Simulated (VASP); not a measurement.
Here is the system:

```yaml
crystal:
  lattice:
    - [0.00000, 2.92885, 2.92885]
    - [2.92885, 0.00000, 2.92885]
    - [2.92885, 2.92885, 0.00000]
  atoms:
    - { symbol: Al, position: [0.25000, 0.25000, 0.25000] }
    - { symbol: Al, position: [0.75000, 0.75000, 0.75000] }
    - { symbol: Pt, position: [0.00000, 0.00000, 0.00000] }
```

The numbers are results of LDA (Ceperley-Alder, Perdew-Zunger), VASP's LDA PAW potentials (set 64) (plane waves; VASP), not measurements. Run with 530 eV cut-off, 8×8×8 Γ-centred mesh, first-order Methfessel-Paxton smearing of 0.10 eV, potentials Al Pt.

Finite-difference elastic constants of metals are sensitive to mesh and smearing; shear constants can be off by tens of GPa.

Problem. Give the elastic stiffness tensor with the ions relaxed (GPa, in the frame of the cell).

Solution. 
```
     xx   yy   zz    yz    xz    xy
--  ---  ---  ---  ----  ----  ----
xx  176  131  131   0.0   0.0   0.0
yy  131  176  131   0.0   0.0   0.0
zz  131  131  176   0.0   0.0   0.0
yz  0.0  0.0  0.0  25.7   0.0   0.0
xz  0.0  0.0  0.0   0.0  25.7   0.0
xy  0.0  0.0  0.0   0.0   0.0  25.7
```

Problem. Predict the Hill bulk modulus, Hill shear modulus, Young's modulus, Poisson's ratio.

Solution. 
* **Hill bulk modulus**: 146 GPa
* **Hill shear modulus**: 24.2 GPa
* **Young's modulus**: 68.9 GPa
* **Poisson's ratio**: 0.421

The compound is PtAl2 in the fluorite structure. It was relaxed first.
